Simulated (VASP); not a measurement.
Here is the system:

```xyz
6
Lattice="3.6075 0.0000 0.0000 0.0000 5.8910 0.0000 0.0000 0.0000 24.8710" Properties=species:S:1:pos:R:3 pbc="T T T"
Na     2.4050     4.4183     8.1840
Na     3.6075     1.4728     9.8846
Na     1.2025     4.4183    11.5852
Na     2.4050     1.4728    13.2858
Na     0.0000     4.4183    14.9864
Na     1.2025     1.4728    16.6870
```

Computed with PBEsol GGA, VASP's PBE PAW potentials (set 64) (plane waves; VASP). Numerical set-up: PREC = Normal, EDIFF = 1E-5, 400 eV cut-off, 8×5×1 Γ-centred mesh, first-order Methfessel-Paxton smearing of 0.10 eV, potentials Na_pv.

Problem. The ions are relaxed. Which structure does the run end with?

Solution. 
```xyz
6
Lattice="3.6075 0.0000 0.0000 0.0000 5.8910 0.0000 0.0000 0.0000 24.8710" Properties=species:S:1:pos:R:3 pbc="T T T"
Na     2.2356     4.4183     8.4210
Na     0.2095     1.4728     9.8372
Na     1.1317     4.4183    11.6912
Na     2.4758     1.4728    13.1798
Na     3.3980     4.4183    15.0338
Na     1.3719     1.4728    16.4501
```

Problem. How much energy does the relaxation gain?

Solution. The energy (σ→0) changes by -5.7 meV/atom, in 11 ionic steps.

The cell is a thin slab with vacuum, built from Na (bcc): (211) face.
